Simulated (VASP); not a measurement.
Calculation: PBEsol GGA, VASP's PBE PAW potentials (set 64) (plane waves; VASP).

A VASP calculation is set up with these files.

**KPOINTS**
```
Automatic mesh
0
Gamma
  5 5 4
```

### INCAR
```
SYSTEM = BaSn2
PREC = Accurate
ENCUT = 400
EDIFF = 1E-6
NELM = 100
ALGO = Normal
LREAL = .FALSE.
LASPH = .TRUE.
ISMEAR = 0
SIGMA = 0.05
GGA = PS
LMAXMIX = 4
LWAVE = .FALSE.
LCHARG = .FALSE.
IBRION = 2
ISIF = 3
NSW = 60
EDIFFG = -0.02
```

File POSCAR:
```
BaSn2
1
    4.7142905930    -0.0000000000    -0.0000000000
   -2.3571452965     4.0826958850     0.0000000000
    0.0000000000     0.0000000000     5.3964660760
Ba Sn
1 2
Direct
  0.0000000000   0.0000000000   0.5000000000
  0.6666670000   0.3333330000   0.8967316825
  0.3333330000   0.6666670000   0.1032683175
```

POTCAR, in this order: Ba_sv Sn_d (PBE.64 set). Program: vasp_std.

Problem. Predict the energy per atom (σ→0), volume per atom.

Solution. 
energy per atom (σ→0): -4.167 eV/atom
volume per atom: 34.52 Å³/atom

File OSZICAR:
```
...
   3 F= -.12500737E+02 E0= -.12500658E+02  d E =-.201835E-03
       N       E                     dE             d eps       ncg     rms          rms(c)
DAV:   1    -0.125008565232E+02   -0.11977E-03   -0.31699E-02  1069   0.120E+00    0.581E-02
DAV:   2    -0.125008372758E+02    0.19247E-04   -0.79931E-04  1057   0.253E-01    0.257E-02
DAV:   3    -0.125008178787E+02    0.19397E-04   -0.11559E-04  1076   0.121E-01    0.712E-03
DAV:   4    -0.125008161497E+02    0.17290E-05   -0.75765E-06   964   0.223E-02    0.458E-03
DAV:   5    -0.125008155321E+02    0.61759E-06   -0.31954E-07   419   0.462E-03
   4 F= -.12500816E+02 E0= -.12500722E+02  d E =-.787395E-04
```

The structure comes from a computed database's BaSn2 entry (P-3m1); how it stands against other phases isn't given here. This run relaxes it. Symmetry was kept, so distortions that lower it aren't found. The start is the result of an earlier pass.
